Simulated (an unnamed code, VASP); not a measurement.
# Cross-check of Pb (zigzag Pb chain) between VASP and the unnamed code

Aim: how closely do two programs agree when they are given the same cell, functional and k mesh? The structure shown is the start of the unnamed-code relaxation below; VASP solves that cell, so the two are compared at the walk's first step.

Method: plane waves, with VASP 6.6.1 beside it; PBE and RPBE, in the unnamed code.

### Step 1. Starting point

The cell holds 2 atoms: 2 Pb. Its edges and angles: a = 9.000 Å, b = 7.500 Å, c = 4.899 Å, α = 90.0°, β = 90.0°, γ = 90.0°. Vacuum lies along a and b. The structure's axis is c.

### Step 2. The unnamed code: relaxation, PBE

The unnamed code runs on its default PAW (the set named soft_2) files.

The two programs are compared at the cell with which this relaxation starts, whose forces are those of its first step.

input.yaml reads:

```yaml
crystal:
  lattice:
    - [9.0, 0.0, 0.0]
    - [0.0, 7.5, 0.0]
    - [0.0, 0.0, 4.8985932452]
  atoms:
    - { symbol: Pb, position: [0.427649216, 0.5, 0.0] }
    - { symbol: Pb, position: [0.572350784, 0.5, 0.5] }
kpoints:
  mp_grid: { grid: [1, 1, 17] }
scf:
  occupations: { method: fermi_dirac, width: 0.05 }
hamiltonian:
  xc: pbe
relax:
  cell: { fix: [a, b, alpha, beta, gamma] }
  max_steps: 60
```

Launch:

```bash
dft run input.yaml --threads 4 --pin off --max-ram 8192MiB --backend cpu --events-out ev --progress --plain --runs-dir out
```

Numbers of over 12 decimals in the logs are rounded to 6 here.

Output:

```text
Engine: dft, x86_64-unknown-linux-gnu
Pseudopotentials: kind: paw
Pseudopotential: Pb, paw, valence charge 14, recommended cutoff 420 eV (normal), Pb.paw
Functional definition: PBE
  parameter kappa = 0.804
  parameter beta = 0.066725
  exchange = pbe_x(kappa = kappa, mu = beta*pi^2/3)
  correlation = pbe_c(beta = beta)
Crystal: 2 atoms, lattice volume = 330.655 Å³
Basis set: ecut = 420 eV, 6439 PW (Γ), exchange–correlation on 128×108×72 points (8 copies of the dense FFT grid, shifted against one another)
Bands: 18, of which v1, the nominal top of the filled ones, is band 14 counted from 1 (13 counted from 0)
Symmetry: 8 space group operations
Space group: Pmma (ITA 51), of the structure as read, at distance tolerance 6.9e-5 Å
k-points: 9 of 17
Non-local potential: Pb, projectors of the file, l = 0: 2, l = 1: 2, l = 2: 2, l = 3: 2
PAW form: soft (Blöchl's): semilocal exchange-correlation on the pseudo side does not see the compensation charge
PAW one-centre angular grid: Pb, 590 points (default); XC on 64 Gauss nodes
Initial density: superposition of atomic densities (neutral atoms: chi_scale 0, normalization atom), corrected by the library's trained network
Initial wavefunctions: pseudopotential atomic-orbital guess
Functional: x = pbe(κ = 0.804, μ = 0.219515), c = pbe(β = 0.066725)
SCF iter   1: F=—  HF=-23810.552268 eV  |F-HF|=—  |Δ(HF+E_count)|=         —  Δρ=1.27e-3  dr2=1.17e-2  ethr=1.77e-3  ⟨swp⟩=7.8  Hψ=1040  notcnv=0
preconditioner: auto → Resta (q_TF=auto, 1.808 Å⁻¹)  ε∞=1.5  [insulator: Δε(μ)=0.286 eV  Ē_g=15.556 eV  σ=0.050 eV  W_gap=0.89  n_scr=34 (ndim 8)  ℏωp=10.8 eV  f_vac=0.642  D(μ)=0.71/eV (n_scr^D=0)  ε∞_Penn≈1.5  vacuum switching on, ρ_ref=1.8e-2 e/Å³]
SCF iter   2: F=—  HF=-23810.550147 eV  |F-HF|=—  |Δ(HF+E_count)|=   2.12e-3  Δρ=5.48e-4  dr2=2.11e-3  ethr=4.17e-5  ⟨swp⟩=2.1  Hψ=346  notcnv=0
SCF iter   3: F=—  HF=-23810.549958 eV  |F-HF|=—  |Δ(HF+E_count)|=   1.89e-4  Δρ=7.79e-5  dr2=1.76e-5  ethr=7.54e-6  ⟨swp⟩=2.4  Hψ=261  notcnv=0
SCF iter   4: F=—  HF=-23810.549994 eV  |F-HF|=—  |Δ(HF+E_count)|=   3.55e-5  Δρ=2.63e-5  dr2=1.83e-6  ethr=6.30e-8  ⟨swp⟩=2.1  Hψ=293  notcnv=0
SCF iter   5: F=—  HF=-23810.549996 eV  |F-HF|=—  |Δ(HF+E_count)|=   2.06e-6  Δρ=5.45e-6  dr2=1.75e-7  ethr=6.52e-9  ⟨swp⟩=2.2  Hψ=293  notcnv=0
SCF iter   6: F=-23810.549996 eV  HF=-23810.549996 eV  |F-HF|=3.17e-9  |Δ(HF+E_count)|=   4.87e-8  Δρ=1.00e-6  dr2=3.13e-9  ethr=3.57e-10  ⟨swp⟩=5.0  Hψ=621  notcnv=0
SCF 1 converged in 6 iterations: F = -23810.549996 eV  dr2 = 3.13e-9
  greatest PAW one-centre occupation: 0.978 electrons in one spin orbital (limit 2), on the Pb atom at site 1 (counted from 0), in its partial waves of l = 2
relax step   1: F+E_penalty+E_count = -23810.54999558 eV  Δ(F+E_penalty+E_count) = +0.000e0 eV  max|allowed force component| = 9.865e-1 eV/Å  Δτ_max = 0.0000 Å  P = +0.755 GPa  Ω = 330.655 Å³  fix = [a, b, alpha, beta, gamma]  reactions: a +0.693, b +0.286 GPa  (6 SCF iters, dr2 threshold 1.00e-7 eV, accepted)
[...]
relax step   2: F+E_penalty+E_count = -23810.65215463 eV  Δ(F+E_penalty+E_count) = -1.022e-1 eV  max|allowed force component| = 4.082e-1 eV/Å  Δτ_max = 0.1927 Å  P = -0.149 GPa  Ω = 331.020 Å³  energy of the carried Pulay correction = -9.578e-6 eV  fix = [a, b, alpha, beta, gamma]  reactions: a -0.237, b +0.266 GPa  (6 SCF iters, dr2 threshold 2.00e-7 eV, accepted)
[...]
relax step   3: F+E_penalty+E_count = -23810.67607592 eV  Δ(F+E_penalty+E_count) = -2.392e-2 eV  max|allowed force component| = 1.501e-2 eV/Å  Δτ_max = 0.0580 Å  P = +0.083 GPa  Ω = 331.336 Å³  energy of the carried Pulay correction = -1.785e-5 eV  fix = [a, b, alpha, beta, gamma]  reactions: a +0.076, b +0.271 GPa  (6 SCF iters, dr2 threshold 2.00e-7 eV, accepted)
[...]
relax step   4: F+E_penalty+E_count = -23810.67647045 eV  Δ(F+E_penalty+E_count) = -3.945e-4 eV  max|allowed force component| = 1.389e-3 eV/Å  Δτ_max = 0.0006 Å  P = +0.105 GPa  Ω = 330.493 Å³  energy of the carried Pulay correction = +4.260e-6 eV  fix = [a, b, alpha, beta, gamma]  reactions: a +0.088, b +0.272 GPa  (5 SCF iters, dr2 threshold 2.46e-8 eV, accepted)
[...]
relax step   5: F+E_penalty+E_count = -23810.67646747 eV  Δ(F+E_penalty+E_count) = +2.988e-6 eV  max|allowed force component| = 1.384e-3 eV/Å  Δτ_max = 0.0000 Å  P = +0.105 GPa  Ω = 330.493 Å³  fix = [a, b, alpha, beta, gamma]  reactions: a +0.088, b +0.272 GPa  stress off target by 4.54e-2 GPa on what of the cell is left free  SCF on the basis re-selected at this cell (its energy is not comparable with the rows above)  (5 SCF iters)
basis re-selected at this cell: Δ(F+E_penalty+E_count) = +2.988e-6 eV, ΔP = -0.000 GPa vs the last step (what re-selecting the basis moved, of the pressure what is left beyond the Pulay correction that the steps carried, after the strain that the cell walked since its last selection, with what the two solves' SCF thresholds leave and, on support functions, any second-order correction that the steps lacked; it is no m [...]
SCF converged after 5 iterations
Free energy (F): -23810.676467 eV
Harris-Foulkes:  -23810.676467 eV  (|F-HF|=3.64e-12)
Internal energy: -23810.660273 eV  (E = F + TS)
E sigma→0 (E₀):  -23810.668370 eV
Entropy (-TS):   -0.016194 eV (-8.097 meV/atom)
Fermi energy:    -1.215685 eV
--- Per-component energies (eV) ---
  E_band       = -404.508158
  E_kinetic    = 577.177702
  E_local      = -5302.963217  (includes V_loc(G=0)·N_el)
  E_nonlocal   = 699.108449
  E_hartree    = 2277.741715
  E_xc         = -438.304155
  E_vxc        = -260.567520  (∫ρ·V_xc dr)
  E_paw        = -20813.009527  (= ΣΔE_a)
  E_vpaw       = -672.746991  (= ΣTr[D̂ρ^β])
  E_aug_tail   = 0.000098  (compensation charges beyond the density's cutoff)
  E_ewald      = -810.411337
  E_smearing   = -0.016194  (= −TS)
  E_closure    = 0.000000  (closes the sum)
  Σ components = -23810.676467   (vs F -23810.676467, Δ=0.00e0)
--- Forces (eV/Å), atoms counted from 1 ---
  atom   1  Pb    -0.00138356     0.00000000    -0.00000000
  atom   2  Pb     0.00138356    -0.00000000     0.00000000
  max |Σ_I F_I| component: 2.17e-19 eV/Å
--- Stress (GPa, compression-positive) ---
        0.088301      -0.000000       0.000000
       -0.000000       0.271789      -0.000000
        0.000000      -0.000000      -0.045391
  P = ⅓ Tr σ = 0.1049 GPa (1.049 kbar)
--- Relaxed structure (4 steps of the walk, 4 accepted, 1 SCFs on fresh bases) ---
  F+E_penalty+E_count = -23810.67646747 eV   max|allowed force component| = 1.384e-3 eV/Å   (the final SCF, on the basis selected at the relaxed cell)
  cell:  # Å, volume = 330.4928 Å³
    - [9.0, 0, 0]
    - [0, 7.5, 0]
    - [0, 0, 4.896190]
  atoms:
    - { symbol: Pb, position: [0.412627, 0.5, 0] }
    - { symbol: Pb, position: [0.587373, 0.5, 0.5] }
```

Wall time 3.2 s (4 threads of Intel Xeon 6975P-C (Granite Rapids), shared host).

### Step 3. VASP: single point, PBE, start cell, pair 1

The same cell, functional, mesh and smearing now go to VASP, with its own data sets.

Lines of VASP's logs that name or quote its potential files are left out.

INCAR reads:

```
SYSTEM = Pb
PREC = Accurate
ENCUT = 400
EDIFF = 1E-06
NELM = 120
ISMEAR = -1
SIGMA = 0.05
LREAL = .FALSE.
ALGO = Normal
GGA = PE
NBANDS = 20
LORBIT = 11
LWAVE = .FALSE.
LCHARG = .FALSE.
ISIF = 2
LASPH = .TRUE.
GGA_COMPAT = .FALSE.
KPAR = 2
```

POSCAR reads:

```
Pb
1.0
    9.0000000000      0.0000000000      0.0000000000
    0.0000000000      7.5000000000      0.0000000000
    0.0000000000      0.0000000000      4.8985930000
Pb
2
Direct
    0.4276492222      0.5000000000      0.0000000000
    0.5723507778      0.5000000000      0.5000001021
```

KPOINTS reads:

```
Automatic mesh
0
Gamma
1 1 17
0 0 0
```

PAW data sets: Pb_d (PBE family, release 64).

Launch:

```bash
mpirun -np 2 vasp_std
```

Output:

```text
[banner, memory and clock lines left out]
running    2 mpi-ranks, on    1 nodes
 distrk:  each k-point on    1 cores,    2 groups
 distr:  one band on    1 cores,    1 groups

 POSCAR found type information on POSCAR Pb
 POSCAR found :  1 types and       2 ions
 LDA part: xc-table for (Slater+PW92), standard interpolation
 POSCAR, INCAR and KPOINTS ok, starting setup
 FFT: planning ... GRIDC
 FFT: planning ... GRID_SOFT
 FFT: planning ... GRID
 WAVECAR not read
 entering main loop
       N       E                     dE             d eps       ncg     rms          rms(c)
DAV:   1     0.250880361371E+03    0.25088E+03   -0.10269E+04   392   0.880E+02
DAV:   2     0.169128968478E+02   -0.23397E+03   -0.23188E+03   376   0.324E+02
DAV:   3    -0.422772902568E+01   -0.21141E+02   -0.21089E+02   452   0.130E+02
DAV:   4    -0.496087365767E+01   -0.73314E+00   -0.73295E+00   404   0.347E+01
DAV:   5    -0.499101073818E+01   -0.30137E-01   -0.30137E-01   480   0.567E+00    0.163E+00
DAV:   6    -0.490835894485E+01    0.82652E-01   -0.55574E-02   484   0.209E+00    0.962E-01
DAV:   7    -0.485327013285E+01    0.55089E-01   -0.14213E-01   472   0.313E+00    0.210E-01
DAV:   8    -0.485318939079E+01    0.80742E-04   -0.16849E-02   404   0.150E+00    0.982E-02
DAV:   9    -0.485197913968E+01    0.12103E-02   -0.44075E-03   420   0.413E-01    0.555E-02
DAV:  10    -0.485319762857E+01   -0.12185E-02   -0.77191E-04   432   0.232E-01    0.226E-02
DAV:  11    -0.485355758469E+01   -0.35996E-03   -0.19041E-04   368   0.749E-02    0.176E-02
DAV:  12    -0.485441802933E+01   -0.86044E-03   -0.12001E-04   432   0.595E-02    0.619E-03
DAV:  13    -0.485449251631E+01   -0.74487E-04   -0.83143E-06   344   0.179E-02    0.502E-03
DAV:  14    -0.485454509770E+01   -0.52581E-04   -0.13635E-05   288   0.201E-02    0.150E-03
DAV:  15    -0.485454594224E+01   -0.84454E-06   -0.41651E-07   316   0.805E-03
   1 F= -.48545459E+01 E0= -.48506198E+01  d E =-.785219E-02
```

Parts of OUTCAR (step 3):

```text
ion  position               nearest neighbor table
   1  0.428  0.500  0.000-   2 2.77   2 2.77
   2  0.572  0.500  0.500-   1 2.77   1 2.77

  LATTYP: Found a simple orthorhombic cell.
 ALAT       =     4.8985930000
 B/A-ratio  =     1.5310518755
 C/A-ratio  =     1.8372622506

 Subroutine GETGRP returns: Found  8 space group operations
 (whereof  4 operations were pure point group operations)

The static configuration has the point symmetry C_2v.
 The point group associated with its full space group is D_2h.

 Found      9 irreducible k-points:

   k-points           NKPTS =      9   k-points in BZ     NKDIM =      9   number of bands    NBANDS=     20

   dimension x,y,z NGX =    60 NGY =   50 NGZ =   32
   dimension x,y,z NGXF=   120 NGYF=  100 NGZF=   64

   ENCUT  =  400.0 eV  29.40 Ry    5.42 a.u.  14.68 12.23  7.99*2*pi/ulx,y,z

   NELECT =      28.0000    total number of electrons

 k-points in reciprocal lattice and weights: Automatic mesh
   0.00000000  0.00000000  0.00000000       0.059
   0.00000000  0.00000000  0.05882353       0.118
   0.00000000  0.00000000  0.11764706       0.118
   0.00000000  0.00000000  0.17647059       0.118
   0.00000000  0.00000000  0.23529412       0.118
   0.00000000  0.00000000  0.29411765       0.118
   0.00000000  0.00000000  0.35294118       0.118
   0.00000000  0.00000000  0.41176471       0.118
   0.00000000  0.00000000  0.47058824       0.118

 average (electrostatic) potential at core
       1 -99.3545       2 -99.3545

 E-fermi :  -1.8886

 k-point     1 :       0.0000    0.0000    0.0000
  band No.  band energies     occupation
    ...
     10     -18.5048      2.00000
     11     -11.9568      2.00000
     12      -7.4075      2.00000
     13      -3.2206      2.00000
     14      -2.8579      2.00000
     15      -1.2304      0.00000
     16      -0.5712      0.00000
     17       0.9299      0.00000
     18       1.1722      0.00000
     19       2.5466      0.00000
    ...

 k-point     2 :       0.0000    0.0000    0.0588
  band No.  band energies     occupation
    ...
     10     -18.5038      2.00000
     11     -11.9340      2.00000
     12      -7.4775      2.00000
     13      -3.2981      2.00000
     14      -2.8338      2.00000
     15      -1.0202      0.00000
     16      -0.5906      0.00000
     17       0.8947      0.00000
     18       1.1557      0.00000
     19       2.4567      0.00000
    ...

 k-point     3 :       0.0000    0.0000    0.1176
  band No.  band energies     occupation
    ...
     10     -18.4777      2.00000
     11     -11.8655      2.00000
     12      -7.6798      2.00000
     13      -3.4390      2.00000
     14      -2.7619      2.00000
     15      -0.6599      0.00000
     16      -0.4907      0.00000
     17       0.7858      0.00000
     18       1.1064      0.00000
     19       2.3012      0.00000
    ...

  Total        1.3986501      0.5559898      2.6045130      0.0000000      0.0000000      0.0000000
  in kB        6.7771097      2.6940290     12.6200763      0.0000000      0.0000000      0.0000000
  external PRESSURE =       7.3637383 kB  Pullay stress =       0.0000000 kB

  energy-cutoff  :      400.00
  volume of cell :      330.66
      direct lattice vectors                 reciprocal lattice vectors
     9.000000000  0.000000000  0.000000000     0.111111111  0.000000000  0.000000000
     0.000000000  7.500000000  0.000000000     0.000000000  0.133333333  0.000000000
     0.000000000  0.000000000  4.898593000     0.000000000  0.000000000  0.204140250

 POSITION                                       TOTAL-FORCE (eV/Angst)
 -----------------------------------------------------------------------------------
      3.84884      3.75000      0.00000        -0.989869      0.000000      0.000000
      5.15116      3.75000      2.44930         0.989869      0.000000      0.000000
 -----------------------------------------------------------------------------------
    total drift:                                0.000227     -0.000000     -0.000326

  FREE ENERGIE OF THE ION-ELECTRON SYSTEM (eV)
  ---------------------------------------------------
  free  energy   TOTEN  =        -4.8545459422 eV

  energy  without entropy=       -4.8466937524  energy(sigma->0) =       -4.85061985

 total charge
# of ion       s       p       d       tot
------------------------------------------
    1        1.362   0.873   9.797  12.032
    2        1.362   0.873   9.797  12.032
--------------------------------------------------
tot          2.724   1.746  19.595  24.064

[... 3 further parts left out ...]
```

### Step 4. Side by side

Known differences besides the potentials themselves: the cutoff is 420 eV in the unnamed code and 400 eV in VASP. Total energies have different zeros and are not compared.

Forces (eV/Å; atoms numbered as in POSCAR):

```tsv
atom	unnamed code x, y, z	VASP x, y, z
Pb1	-0.986, 0.000, 0.000	-0.990, 0.000, 0.000
Pb2	0.986, 0.000, 0.000	0.990, 0.000, 0.000
```

The forces differ by 2.0 meV/Å r.m.s., which is 0.3 % of the r.m.s. force of 0.572 eV/Å (both taken over all components).

### Step 5. The unnamed code: relaxation, RPBE

The two programs are compared at the cell with which this relaxation starts, whose forces are those of its first step.

The structure compared here is the start of the unnamed-code relaxation; VASP solves that cell, so the two are compared at the walk's first step.

input.yaml, the sections that differ from step 2:

```yaml
crystal:
  lattice:
    - [9.0, 0.0, 0.0]
    - [0.0, 7.5, 0.0]
    - [0.0, 0.0, 4.8985932452]
  atoms:
    - { symbol: Pb, position: [0.427649216, 0.5, 0.0], spin: 0.5 }
    - { symbol: Pb, position: [0.572350784, 0.5, 0.5], spin: 0.5 }
magnetization:
  spin_polarized: true
hamiltonian:
  xc: rpbe
# kpoints, scf, relax: as in step 2
```

Launch:

```bash
dft run input.yaml --threads 4 --pin off --max-ram 8192MiB --backend cpu --events-out ev --progress --plain --runs-dir out
```

Output:

```text
[...]
Crystal: 2 atoms, lattice volume = 330.655 Å³
Basis set: ecut = 420 eV, 6439 PW (Γ), exchange–correlation on 128×108×72 points (8 copies of the dense FFT grid, shifted against one another)
Bands: 19, of which v1, the nominal top of the filled ones, is band 14 counted from 1 (13 counted from 0)
Symmetry: 8 space group operations
[...]
0.000000       0.278970       0.000000
       -0.000000       0.000000      -0.031691
  P = ⅓ Tr σ = 0.1112 GPa (1.112 kbar)
--- Relaxed structure (3 steps of the walk, 3 accepted, 1 SCFs on fresh bases) ---
[...]
cell:  # Å, volume = 333.8539 Å³
    - [9.0, 0, 0]
    - [0, 7.5, 0]
    - [0, 0, 4.945984]
  atoms:
    - { symbol: Pb, position: [0.411075, 0.500000, 0] }
    - { symbol: Pb, position: [0.588925, 0.500000, 0.5] }
[key lines of the parts left out:]
SCF converged after 6 iterations
Magnetization: -0.0000 μB (14.0000 up, 14.0000 down)
Free energy (F): -23841.558668 eV
Fermi energy:    -1.111588 eV
```

Elapsed: 6.7 s, on 4 threads of Intel Xeon 6975P-C (Granite Rapids), shared host.

### Step 6. VASP: single point, RPBE, start cell

The same cell, functional, mesh and smearing now go to VASP, with its own data sets.

Changes to INCAR since step 3:

```diff
@@ -4,3 +4,3 @@
 EDIFF = 1E-06
-NELM = 120
+NELM = 200
 ISMEAR = -1
@@ -9,4 +9,6 @@
 ALGO = Normal
-GGA = PE
-NBANDS = 20
+GGA = RP
+NBANDS = 21
+ISPIN = 2
+MAGMOM = -0 -0
 LORBIT = 11
```

POSCAR is that of step 3.

KPOINTS is that of step 3.

Launch:

```bash
mpirun -np 2 vasp_std
```

Output:

```text
[banner, memory and clock lines left out]
running    2 mpi-ranks, on    1 nodes
[...]
|                                                                             |
|               ----> ADVICE to this user running VASP <----                  |
|                                                                             |
|     You enforced a specific xc type in the INCAR file but a different       |
|     [... a line on the potential file left out ...]
|     I HOPE YOU KNOW WHAT YOU ARE DOING!                                     |
|                                                                             |

 LDA part: xc-table for (Slater+PW92), standard interpolation
 POSCAR, INCAR and KPOINTS ok, starting setup
[...]
entering main loop
       N       E                     dE             d eps       ncg     rms          rms(c)
DAV:   1     0.245797418373E+03    0.24580E+03   -0.10252E+04   860   0.835E+02
DAV:   2     0.160718071105E+02   -0.22973E+03   -0.22691E+03   831   0.308E+02
DAV:   3    -0.378035258193E+01   -0.19852E+02   -0.19810E+02   894   0.119E+02
DAV:   4    -0.451646224662E+01   -0.73611E+00   -0.73584E+00   861   0.336E+01
[...]
DAV:  17    -0.441558591556E+01    0.11002E-05   -0.54726E-06   697   0.128E-02    0.643E-04
DAV:  18    -0.441558747975E+01   -0.15642E-05   -0.21331E-06   697   0.852E-03    0.411E-04
DAV:  19    -0.441558741572E+01    0.64035E-07   -0.54417E-07   777   0.446E-03
   1 F= -.44155874E+01 E0= -.44116271E+01  d E =-.792063E-02  mag=    -0.0000
```

From OUTCAR (step 6):

```text
  Total        1.6133428      0.5745303      3.4376554      0.0000000      0.0000000      0.0000000
  in kB        7.8173959      2.7838665     16.6570386      0.0000000      0.0000000      0.0000000
  external PRESSURE =       9.0861003 kB  Pullay stress =       0.0000000 kB

 POSITION                                       TOTAL-FORCE (eV/Angst)
 -----------------------------------------------------------------------------------
      3.84884      3.75000      0.00000        -1.151672      0.000000      0.000000
      5.15116      3.75000      2.44930         1.151672      0.000000      0.000000
 -----------------------------------------------------------------------------------
    total drift:                                0.000226     -0.000000     -0.000325

  FREE ENERGIE OF THE ION-ELECTRON SYSTEM (eV)
  ---------------------------------------------------
  free  energy   TOTEN  =        -4.4155874157 eV

  energy  without entropy=       -4.4076667900  energy(sigma->0) =       -4.41162710

 magnetization (x)
# of ion       s       p       d       tot
------------------------------------------
    1        0.000  -0.000   0.000   0.000
    2        0.000  -0.000   0.000   0.000
--------------------------------------------------
tot          0.000  -0.000   0.000   0.000

[... 1 part as in an earlier step ...]

[... 2 further parts left out ...]
[key lines of the parts left out:]
E-fermi :  -1.7692
```

The PAW data sets were made with PBE, which is usual practice but a small mismatch for other functionals.

(Part 1 of 2 ends here.)

[Lines on the potential files, build, host, timing and source positions are cut from VASP's logs without a mark.]

[Logs are printed without paths, hosts, clocks, repeated set-up lines and the standing remarks that a program may print on its own settings, such as how far it seeks lower states.]

[Hosts, paths, dates, database ids (printed as entryN), source tags and the programs' standing remarks are cut or masked in the printed files.]

[VASP runs that did not converge can be left out without a line of their own.]
